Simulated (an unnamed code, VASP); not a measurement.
# Mo2CO2 (Mo2CO2 MXene bilayer, AA) in two plane-wave programs

Aim: how closely do two programs agree when they are given the same cell, functional and k mesh? The cell is taken from a series of runs on this material, whose earlier steps may have relaxed, scaled, displaced or heated it; both programs get it as it stands.

Calculated with the unnamed code; plane waves, with VASP 6.6.1 beside it; PBE with D3(BJ) and PBE, spin-orbit coupling.

## (1) Starting point

The cell holds 10 atoms: 4 O, 4 Mo and 2 C. Cell: a = 3.077 Å, b = 3.077 Å, c = 29.304 Å, α = 90.0°, β = 90.0°, γ = 120.0°. Vacuum lies along c.

## (2) VASP: single point, PBE with D3(BJ)

With cell and atoms fixed, the geometry can't cause a difference; cores, projectors, grids and the points listed under the comparison can.

Lines of VASP's logs that name or quote its potential files are left out.

The input, INCAR:

```
SYSTEM = Mo2CO2
PREC = Accurate
ENCUT = 520
EDIFF = 1E-06
NELM = 120
ISMEAR = -1
SIGMA = 0.05
LREAL = .FALSE.
ALGO = Normal
GGA = PE
IVDW = 12
NBANDS = 54
LASPH = .TRUE.
LORBIT = 11
LWAVE = .FALSE.
LCHARG = .FALSE.
ISIF = 2
LDIPOL = .TRUE.
IDIPOL = 3
DIPOL = 0.5 0.5 0.5
LVHAR = .TRUE.
GGA_COMPAT = .FALSE.
NELMDL = -8
KPAR = 2
```

The input, POSCAR:

```
Mo2CO2
1.0
    3.0766685142      0.0000000000      0.0000000000
   -1.5383342571      2.6644730923      0.0000000000
    0.0000000000      0.0000000000     29.3040431504
O Mo C
4 4 2
Direct
    0.3333333333      0.6666666667      0.3071248549
    0.6666666667      0.3333333333      0.4596251161
    0.3333333333      0.6666666667      0.5403748839
    0.6666666667      0.3333333333      0.6928751451
    0.6666666667      0.3333333333      0.3454429492
    0.3333333333      0.6666666667      0.4216462892
    0.6666666667      0.3333333333      0.5783537108
    0.3333333333      0.6666666667      0.6545570508
    0.0000000000      0.0000000000      0.3835289156
    0.0000000000      0.0000000000      0.6164710844
```

The input, KPOINTS:

```
Automatic mesh
0
Gamma
18 18 1
0 0 0
```

PAW data sets: O, Mo_sv and C (PBE family, release 64).

The run is started by

```
> mpirun -np 2 vasp_std
```

Numbers of over 12 decimals in the logs are rounded to 6 here.

What it wrote:

```text
[banner, memory and clock lines left out]
running    2 mpi-ranks, on    1 nodes
 distrk:  each k-point on    1 cores,    2 groups
 distr:  one band on    1 cores,    1 groups

 POSCAR found type information on POSCAR O MoC
 POSCAR found :  3 types and      10 ions
 LDA part: xc-table for (Slater+PW92), standard interpolation
 POSCAR, INCAR and KPOINTS ok, starting setup
 FFT: planning ... GRIDC
 FFT: planning ... GRID_SOFT
 FFT: planning ... GRID
 WAVECAR not read
 entering main loop
       N       E                     dE             d eps       ncg     rms          rms(c)
DAV:   1     0.923480684353E+03    0.92348E+03   -0.53508E+04  4780   0.151E+03
DAV:   2    -0.504786449808E+02   -0.97396E+03   -0.95245E+03  4816   0.435E+02
DAV:   3    -0.109136318318E+03   -0.58658E+02   -0.57284E+02  4796   0.101E+02
DAV:   4    -0.111012819904E+03   -0.18765E+01   -0.18607E+01  4992   0.166E+01
DAV:   5    -0.111067702034E+03   -0.54882E-01   -0.54702E-01  4878   0.260E+00
DAV:   6    -0.111069991602E+03   -0.22896E-02   -0.22867E-02  5060   0.490E-01
DAV:   7    -0.111070065843E+03   -0.74241E-04   -0.74203E-04  4754   0.813E-02
DAV:   8    -0.111070069161E+03   -0.33183E-05   -0.33174E-05  4326   0.164E-02    0.701E+01
DAV:   9    -0.932963311815E+02    0.17774E+02   -0.13958E+02  4142   0.519E+01    0.166E+01
DAV:  10    -0.928339833838E+02    0.46235E+00   -0.33918E+01  4224   0.277E+01    0.162E+01
DAV:  11    -0.913303665886E+02    0.15036E+01   -0.85606E+00  4576   0.172E+01    0.590E+00
DAV:  12    -0.915451750487E+02   -0.21481E+00   -0.65333E+00  4738   0.113E+01    0.530E+00
DAV:  13    -0.910633384367E+02    0.48184E+00   -0.16377E+00  4666   0.544E+00    0.146E+00
DAV:  14    -0.910545038940E+02    0.88345E-02   -0.76277E-02  4878   0.129E+00    0.958E-01
[...]
DAV:  22    -0.910510081391E+02   -0.74860E-04   -0.70433E-06  3574   0.953E-03    0.440E-03
DAV:  23    -0.910510325801E+02   -0.24441E-04   -0.36690E-06  3388   0.627E-03    0.189E-03
DAV:  24    -0.910510517928E+02   -0.19213E-04   -0.59266E-07  2474   0.292E-03    0.127E-03
DAV:  25    -0.910510578162E+02   -0.60234E-05   -0.18637E-07  2284   0.147E-03    0.734E-04
DAV:  26    -0.910510633898E+02   -0.55735E-05   -0.26312E-07  2330   0.165E-03    0.386E-04
DAV:  27    -0.910510652590E+02   -0.18692E-05   -0.72044E-08  2142   0.849E-04    0.323E-04
DAV:  28    -0.910510665084E+02   -0.12494E-05   -0.50882E-08  2124   0.569E-04    0.186E-04
DAV:  29    -0.910510672545E+02   -0.74614E-06   -0.30336E-08  2124   0.402E-04
   1 F= -.93824437E+02 E0= -.93809382E+02  d E =-.301089E-01
```

From OUTCAR (step 2):

```text
ion  position               nearest neighbor table
   1  0.333  0.667  0.307-   5 2.10   5 2.10   5 2.10
   2  0.667  0.333  0.460-   6 2.10   6 2.10   6 2.10
   3  0.333  0.667  0.540-   7 2.10   7 2.10   7 2.10
   4  0.667  0.333  0.693-   8 2.10   8 2.10   8 2.10
   5  0.667  0.333  0.345-   9 2.10   9 2.10   9 2.10   1 2.10   1 2.10   1 2.10   6 2.85   6 2.85
                             6 2.85
   6  0.333  0.667  0.422-   2 2.10   2 2.10   2 2.10   9 2.10   9 2.10   9 2.10   5 2.85   5 2.85
                             5 2.85
   7  0.667  0.333  0.578-   3 2.10   3 2.10   3 2.10  10 2.10  10 2.10  10 2.10   8 2.85   8 2.85
                             8 2.85
   8  0.333  0.667  0.655-  10 2.10  10 2.10  10 2.10   4 2.10   4 2.10   4 2.10   7 2.85   7 2.85
                             7 2.85
   9  0.000  0.000  0.384-   5 2.10   5 2.10   5 2.10   6 2.10   6 2.10   6 2.10
  10  0.000  0.000  0.616-   8 2.10   8 2.10   8 2.10   7 2.10   7 2.10   7 2.10

  LATTYP: Found a hexagonal cell.
 ALAT       =     3.0766685142
 C/A-ratio  =     9.5246020217

 Subroutine GETGRP returns: Found 12 space group operations
 (whereof 12 operations were pure point group operations)

The static configuration has the point symmetry D_3d.

 Found     37 irreducible k-points:

   k-points           NKPTS =     37   k-points in BZ     NKDIM =     37   number of bands    NBANDS=     54

   dimension x,y,z NGX =    24 NGY =   24 NGZ =  224
   dimension x,y,z NGXF=    48 NGYF=   48 NGZF=  448

   ENCUT  =  520.0 eV  38.22 Ry    6.18 a.u.   5.72  5.72 54.49*2*pi/ulx,y,z

   NELECT =      88.0000    total number of electrons

 k-points in reciprocal lattice and weights: Automatic mesh
   0.00000000  0.00000000  0.00000000       0.003
   0.05555556  0.00000000  0.00000000       0.019
   0.11111111  0.00000000  0.00000000       0.019
   0.16666667  0.00000000  0.00000000       0.019
   0.22222222  0.00000000  0.00000000       0.019
   0.27777778  0.00000000  0.00000000       0.019
   0.33333333  0.00000000  0.00000000       0.019
   0.38888889  0.00000000  0.00000000       0.019
   0.44444444  0.00000000  0.00000000       0.019
[...]
0.33333333  0.27777778  0.00000000       0.037
   0.33333333  0.33333333  0.00000000       0.006

 dipolmoment           0.000000      0.000000      0.000000 electrons x Angstroem

 average (electrostatic) potential at core
       1 -75.1743       2 -75.2170       3 -75.2170       4 -75.1743       5 -82.4101
       6 -82.4107       7 -82.4107       8 -82.4101       9 -54.7186      10 -54.7186

 E-fermi :   0.7816

 k-point     1 :       0.0000    0.0000    0.0000
  band No.  band energies     occupation
    ...
     42      -1.4675      2.00000
     43      -1.4675      2.00000
     44      -1.2890      2.00000
     45       0.1541      1.99999
     46       0.2399      1.99996
     47       1.0814      0.00496
     48       1.0814      0.00496
     49       1.0839      0.00472
     50       1.0839      0.00472
     51       2.6221      0.00000
    ...

 k-point     2 :       0.0556    0.0000    0.0000
  band No.  band energies     occupation
    ...
     42      -1.0813      2.00000
     43      -1.0416      2.00000
     44      -1.0036      2.00000
     45       0.1554      1.99999
     46       0.2488      1.99995
     47       1.1224      0.00219
     48       1.1229      0.00217
     49       1.1566      0.00110
     50       1.1587      0.00106
     51       2.6695      0.00000
    ...

 k-point     3 :       0.1111    0.0000    0.0000
  band No.  band energies     occupation
    ...
     42      -0.9277      2.00000
     43      -0.6072      2.00000
     44      -0.5657      2.00000
     45       0.2923      1.99989
     46       0.4028      1.99897
     47       1.2649      0.00013
     48       1.2703      0.00011
     49       1.3008      0.00006
     50       1.3129      0.00005
     51       2.6005      0.00000
    ...

 Edisp (eV)   -2.77337

  Total       0.56510     0.56510     0.08372    -0.00000    -0.00000     0.00000
  in kB       3.76894     3.76894     0.55835    -0.00000    -0.00000     0.00000
  external pressure =        2.70 kB  Pullay stress =        0.00 kB

  energy-cutoff  :      520.00
  volume of cell :      240.23
      direct lattice vectors                 reciprocal lattice vectors
     3.076668514  0.000000000  0.000000000     0.325026890  0.187654363  0.000000000
    -1.538334257  2.664473092  0.000000000     0.000000000  0.375308725  0.000000000
     0.000000000  0.000000000 29.304043150     0.000000000  0.000000000  0.034124984

 POSITION                                       TOTAL-FORCE (eV/Angst)
 -----------------------------------------------------------------------------------
     -0.00000      1.77632      9.00000         0.000000      0.000000     -0.013829
      1.53833      0.88816     13.46887         0.000000     -0.000000      0.016227
     -0.00000      1.77632     15.83517        -0.000000      0.000000     -0.016227
      1.53833      0.88816     20.30404         0.000000     -0.000000      0.013829
      1.53833      0.88816     10.12288         0.000000     -0.000000     -0.019161
     -0.00000      1.77632     12.35594        -0.000000     -0.000000      0.015828
      1.53833      0.88816     16.94810         0.000000      0.000000     -0.015828
     -0.00000      1.77632     19.18117        -0.000000      0.000000      0.019161
      0.00000      0.00000     11.23895         0.000000     -0.000000      0.000863
      0.00000      0.00000     18.06510         0.000000      0.000000     -0.000863
 -----------------------------------------------------------------------------------
    total drift:                                0.000000     -0.000000      0.000000

  FREE ENERGIE OF THE ION-ELECTRON SYSTEM (eV)
  ---------------------------------------------------
  free  energy   TOTEN  =       -93.8244368971 eV

  energy  without entropy=      -93.7943279756  energy(sigma->0) =      -93.80938244

 vacuum level on the upper side and lower side of the slab         7.137         7.137

 total charge
# of ion       s       p       d       tot
------------------------------------------
    1        1.576   3.394   0.000   4.969
    2        1.577   3.401   0.000   4.978
    3        1.577   3.401   0.000   4.978
    4        1.576   3.394   0.000   4.969
    5        2.302   6.268   3.864  12.434
    6        2.302   6.269   3.868  12.439
    7        2.302   6.269   3.868  12.439
    8        2.302   6.268   3.864  12.434
    9        0.897   1.626   0.000   2.523
   10        0.897   1.626   0.000   2.523
--------------------------------------------------
tot         17.307  41.915  15.465  74.687

[... 3 further parts left out ...]
```

## (3) the unnamed code: single point, PBE with D3(BJ)

The unnamed code runs on its default PAW (the set named soft_2) files.

The same cell, functional, mesh and smearing now go to the unnamed code, which takes its cutoff from its data sets.

The input, input.yaml:

```yaml
crystal:
  lattice:
    - [3.0766685142, 0.0, 0.0]
    - [-1.5383342571, 2.6644730923, 0.0]
    - [0.0, 0.0, 29.3040431504]
  atoms:
    - { symbol: O, position: [0.3333333333, 0.6666666667, 0.3071248549] }
    - { symbol: Mo, position: [0.6666666667, 0.3333333333, 0.3454429492] }
    - { symbol: C, position: [0.0, 0.0, 0.3835289156] }
    - { symbol: Mo, position: [0.3333333333, 0.6666666667, 0.4216462892] }
    - { symbol: O, position: [0.6666666667, 0.3333333333, 0.4596251161] }
    - { symbol: O, position: [0.3333333333, 0.6666666667, 0.5403748839] }
    - { symbol: Mo, position: [0.6666666667, 0.3333333333, 0.5783537108] }
    - { symbol: C, position: [0.0, 0.0, 0.6164710844] }
    - { symbol: Mo, position: [0.3333333333, 0.6666666667, 0.6545570508] }
    - { symbol: O, position: [0.6666666667, 0.3333333333, 0.6928751451] }
kpoints:
  mp_grid: { grid: [18, 18, 1] }
  band_path:
    path: [[0, 0, 0], [0.5, 0, 0], [0.33333333, 0.33333333, 0], [0, 0, 0]]
    npoints: 16
hamiltonian:
  xc: pbe
  dispersion: d3bj
scf:
  occupations: { method: fermi_dirac, width: 0.05 }
  convergence: { dr2_threshold: 1.0e-10 }
efield:
  axis: 3
  dipole_correction: true
  ramp_position: 0.97
  ramp_width: 0.06
  amplitude: 0
output:
  dos: { projected: true, e_range: [-6, 5] }
  bader: true
  write_potential: true
  write_density: true
  volumetric_format: npy
  elf: true
```

The run is started by

```
> dft run input.yaml --threads 4 --pin off --max-ram 6144MiB --backend cpu --events-out ev --progress --plain --runs-dir out
```

What it wrote:

```text
Engine: dft, x86_64-unknown-linux-gnu
Pseudopotentials: kind: paw
Pseudopotential: O, paw, valence charge 6, recommended cutoff 420 eV (normal), O.paw
Pseudopotential: Mo, paw, valence charge 14, recommended cutoff 420 eV (normal), Mo.paw
Pseudopotential: C, paw, valence charge 4, recommended cutoff 420 eV (normal), C.paw
Functional definition: PBE
  parameter kappa = 0.804
  parameter beta = 0.066725
  exchange = pbe_x(kappa = kappa, mu = beta*pi^2/3)
  correlation = pbe_c(beta = beta)
Crystal: 10 atoms, lattice volume = 240.226 Å³
Basis set: ecut = 420 eV, 4657 PW (Γ)
Bands: 54, of which v1, the nominal top of the filled ones, is band 44 counted from 1 (43 counted from 0)
Symmetry: 6 space group operations
k-points: 37 of 324 (time reversal used)
Non-local potential: O, projectors of the file, l = 0: 2, l = 1: 2, l = 2: 1
Non-local potential: Mo, projectors of the file, l = 0: 3, l = 1: 2, l = 2: 2, l = 3: 1
Non-local potential: C, projectors of the file, l = 0: 2, l = 1: 2, l = 2: 1
PAW form: soft (Blöchl's): semilocal exchange-correlation on the pseudo side does not see the compensation charge
PAW one-centre angular grid: O, 110 points (default); XC on 64 Gauss nodes
PAW one-centre angular grid: Mo, 590 points (default); XC on 64 Gauss nodes
PAW one-centre angular grid: C, 110 points (default); XC on 64 Gauss nodes
Initial density: superposition of atomic densities (neutral atoms: chi_scale 0, normalization atom), corrected by the library's trained network
Initial wavefunctions: pseudopotential atomic-orbital guess
Functional: x = pbe(κ = 0.804, μ = 0.219515), c = pbe(β = 0.066725)
SCF iter   1: F=—  HF=-22597.561792 eV  |F-HF|=—  |Δ(HF+E_count)|=         —  Δρ=1.02e-2  dr2=3.74e-1  ethr=1.77e-3  p=0.000 e·Å  D=9.24e-14 V/Å  ΔV_dip=-0.00 eV  dr2_dipole=7.58e-8  V_vac-E_F(+/−)=6.01/6.01 eV  ⟨swp⟩=8.8  Hψ=10751  notcnv=0
efield: sawtooth ramp at fractional position 0.9700 (set: `efield.ramp_position`, or a place that a band, a saddle search or an elastic batch's reference lends), width 0.0600; the density the first Hamiltonian is built on has a dipole p = 0.000 e·Å; the dipole correction subtracts the counter field D = 9.24e-14 V/Å, which shifts the + side's vacuum level by -0.00 eV against the − side's; the planar-averaged density in the ramp window peaks in size at 5.7e-6 e/Å³
preconditioner: auto → LDOS  [metal: Δε(μ)=0.032 eV  Ē_g=8.621 eV  σ=0.050 eV  W_gap=0.16  n_scr=20 (ndim 8)  ℏωp=17.9 eV  f_vac=0.542  D(μ)=3.51/eV (n_scr^D=14)  β→1.0]
SCF iter   2: F=—  HF=-22597.554995 eV  |F-HF|=—  |Δ(HF+E_count)|=   6.80e-3  Δρ=1.02e-2  dr2=3.53e-1  ethr=4.25e-4  p=0.000 e·Å  D=2.14e-5 V/Å  ΔV_dip=-0.00 eV  dr2_dipole=1.68e-8  V_vac-E_F(+/−)=6.38/6.38 eV  ⟨swp⟩=3.1  Hψ=3964  notcnv=0  defer=39
SCF iter   3: F=—  HF=-22597.510624 eV  |F-HF|=—  |Δ(HF+E_count)|=   4.44e-2  Δρ=1.68e-3  dr2=8.05e-3  ethr=4.01e-4  p=-0.000 e·Å  D=-5.71e-6 V/Å  ΔV_dip=0.00 eV  dr2_dipole=1.33e-8  V_vac-E_F(+/−)=6.32/6.32 eV  ⟨swp⟩=2.1  Hψ=3092  notcnv=0  defer=39
SCF iter   4: F=—  HF=-22597.509088 eV  |F-HF|=—  |Δ(HF+E_count)|=   1.54e-3  Δρ=2.30e-4  dr2=9.43e-5  ethr=9.14e-6  p=-0.000 e·Å  D=-9.82e-7 V/Å  ΔV_dip=0.00 eV  dr2_dipole=1.06e-8  V_vac-E_F(+/−)=6.33/6.33 eV  ⟨swp⟩=3.0  Hψ=3599  notcnv=0  defer=39
SCF iter   5: F=—  HF=-22597.509171 eV  |F-HF|=—  |Δ(HF+E_count)|=   8.29e-5  Δρ=7.84e-5  dr2=1.18e-5  ethr=1.07e-7  p=0.000 e·Å  D=8.93e-7 V/Å  ΔV_dip=-0.00 eV  dr2_dipole=4.45e-10  V_vac-E_F(+/−)=6.33/6.33 eV  ⟨swp⟩=3.4  Hψ=4514  notcnv=0  defer=39
SCF iter   6: F=—  HF=-22597.509172 eV  |F-HF|=—  |Δ(HF+E_count)|=   1.42e-6  Δρ=2.35e-5  dr2=1.44e-6  ethr=1.34e-8  p=0.000 e·Å  D=6.35e-8 V/Å  ΔV_dip=-0.00 eV  dr2_dipole=2.62e-10  V_vac-E_F(+/−)=6.33/6.33 eV  ⟨swp⟩=2.9  Hψ=4303  notcnv=0  defer=39
SCF iter   7: F=—  HF=-22597.509059 eV  |F-HF|=—  |Δ(HF+E_count)|=   1.14e-4  Δρ=3.85e-6  dr2=2.39e-8  ethr=1.63e-9  p=0.000 e·Å  D=4.52e-8 V/Å  ΔV_dip=-0.00 eV  dr2_dipole=3.64e-13  V_vac-E_F(+/−)=6.33/6.33 eV  ⟨swp⟩=2.2  Hψ=3030  notcnv=0  defer=39
SCF iter   8: F=—  HF=-22597.509059 eV  |F-HF|=—  |Δ(HF+E_count)|=   3.24e-8  Δρ=1.22e-6  dr2=2.39e-9  ethr=2.71e-11  p=-0.000 e·Å  D=-3.51e-8 V/Å  ΔV_dip=0.00 eV  dr2_dipole=4.52e-12  V_vac-E_F(+/−)=6.33/6.33 eV  ⟨swp⟩=3.2  Hψ=4469  notcnv=0  defer=39
SCF iter   9: F=—  HF=-22597.509059 eV  |F-HF|=—  |Δ(HF+E_count)|=   4.40e-9  Δρ=3.77e-7  dr2=2.98e-10  ethr=2.71e-12  p=0.000 e·Å  D=3.03e-8 V/Å  ΔV_dip=-0.00 eV  dr2_dipole=3.92e-13  V_vac-E_F(+/−)=6.33/6.33 eV  ⟨swp⟩=2.9  Hψ=4099  notcnv=0  defer=39
SCF iter  10: F=-22597.509059 eV  HF=-22597.509059 eV  |F-HF|=7.64e-11  |Δ(HF+E_count)|=  2.18e-10  Δρ=8.29e-8  dr2=1.45e-11  ethr=1.00e-12  p=-0.000 e·Å  D=-9.24e-9 V/Å  ΔV_dip=0.00 eV  dr2_dipole=1.32e-13  V_vac-E_F(+/−)=6.33/6.33 eV  ⟨swp⟩=7.4  Hψ=5793  notcnv=0
SCF 1 converged in 10 iterations: F = -22597.509059 eV  dr2 = 1.45e-11
  greatest PAW one-centre occupation: 0.998 electrons in one spin orbital (limit 2), on the Mo atom at site 6 (counted from 0), in its partial waves of l = 0
NSCF: frozen V_eff on 49 k-points
efield: sawtooth ramp at fractional position 0.9700 (kept from the solve that this one continues, or follows in the run), width 0.0600; the density the first Hamiltonian is built on has a dipole p = -0.000 e·Å; the dipole correction subtracts the counter field D = -9.24e-9 V/Å, which shifts the + side's vacuum level by +0.00 eV against the − side's; the planar-averaged density in the ramp window peaks in size at 4.5e-6 e/Å³
WARN: The output density's exchange-correlation potential varies sharply where the density is thin. Do not read a vacuum level from v_tot or v_xc, or from such a field of the output density. On a cell that repeats whose density bears no net charge and no dipole along the vacuum's axis use v_es (v_loc + v_h of the components); under efield.dipole_correction with no amplitude use v_es + v_field, which holds any externa [...]
SCF converged after 10 iterations
Free energy (F): -22597.509059 eV
Harris-Foulkes:  -22597.509059 eV  (|F-HF|=7.64e-11)
Internal energy: -22597.478831 eV  (E = F + TS)
E sigma→0 (E₀):  -22597.493945 eV
Entropy (-TS):   -0.030228 eV (-3.023 meV/atom)
Fermi energy:    3.572733 eV
Dipole field:    D = 0.000000 V/Å  (p = 0.000001 e·Å, saw-weighted, corrected)
Work function:   Φ+ = 6.3293 eV   Φ− = 6.3293 eV
Levels:          The Fermi level and band energies are counted from a zero that moves with the ramp; work functions are not
--- Per-component energies (eV) ---
  E_band       = -1458.837751
  E_kinetic    = 2643.886202
  E_local      = -136201.070162  (includes V_loc(G=0)·N_el)
  E_nonlocal   = 810.694259
  E_hartree    = 66713.335634
  E_xc         = -1126.787786
  E_vxc        = -1413.956514  (∫ρ·V_xc dr)
  E_paw        = -13630.783697  (= ΣΔE_a)
  E_vpaw       = -725.071900  (= ΣTr[D̂ρ^β])
  E_aug_tail   = 0.009707  (compensation charges beyond the density's cutoff)
  E_efield     = 0.000000  (sawtooth field / dipole correction)
  E_vefield    = 0.000000  (∫n·V_field dr)
  E_ewald      = 58196.010714
  E_disp       = -2.773702  (pairwise vdW)
  E_smearing   = -0.030228  (= −TS)
  E_closure    = -0.000000  (closes the sum)
  Σ components = -22597.509059   (vs F -22597.509059, Δ=0.00e0)
--- Band table (eV; the first three rows and the last of 37) ---
  k-point 0: bands = [... 40 lower, 1.2778, 1.3238, 1.3238, 1.4996, 2.9458, 3.0292, 3.8705, 3.8705, ... 6 higher]
  k-point 1: bands = [... 40 lower, 1.6409, 1.7108, 1.7524, 1.7903, 2.9476, 3.0391, 3.9114, 3.9119, ... 6 higher]
  k-point 2: bands = [... 40 lower, 1.7109, 1.8623, 2.1868, 2.2282, 3.0857, 3.1949, 4.0536, 4.0590, ... 6 higher]
  k-point 36: bands = [... 40 lower, 2.9537, 2.9976, 3.0634, 3.0634, 3.1745, 3.1745, 5.0403, 5.0403, ... 6 higher]
--- Bader charges: 10 sites ---
  site symbol  charge [e]  shift [e]
     0      O     -1.0351     0.0003
     1     Mo      1.8076     0.0002
     2      C     -1.5437     0.0001
     3     Mo      1.8100     0.0003
     4      O     -1.0388     0.0003
     5      O     -1.0388     0.0003
     6     Mo      1.8100     0.0003
     7      C     -1.5437     0.0001
     8     Mo      1.8076     0.0002
     9      O     -1.0351     0.0003
  estimated error of the sums over rays = 7.2e-4 e
```

Run time: 33 s. Hardware: 4 threads of Intel Xeon Platinum 8488C (Sapphire Rapids), shared host; peak memory 0.99 GiB.

## (4) Comparison

Known differences besides the potentials themselves: the cutoff is 420 eV in the unnamed code and 520 eV in VASP. Total energies have different zeros and are not compared.

Both answers:

```tsv
quantity	unnamed code	VASP	difference
work function, lower of the two faces (eV)	6.33	6.36	-0.03
work function, higher of the two faces (eV)	6.33	6.36	-0.03
```

Where the cell holds vacuum, a pressure given here is an average over it and none of the material.

[end of part 1 of 2]

[Lines on the potential files, build, host, timing and source positions are cut from VASP's logs without a mark.]

[Logs are printed without paths, hosts, clocks, repeated set-up lines and the standing remarks that a program may print on its own settings, such as how far it seeks lower states.]

[Hosts, paths, dates, database ids (printed as entryN), source tags and the programs' standing remarks are cut or masked in the printed files.]

[VASP runs that did not converge can be left out without a line of their own.]
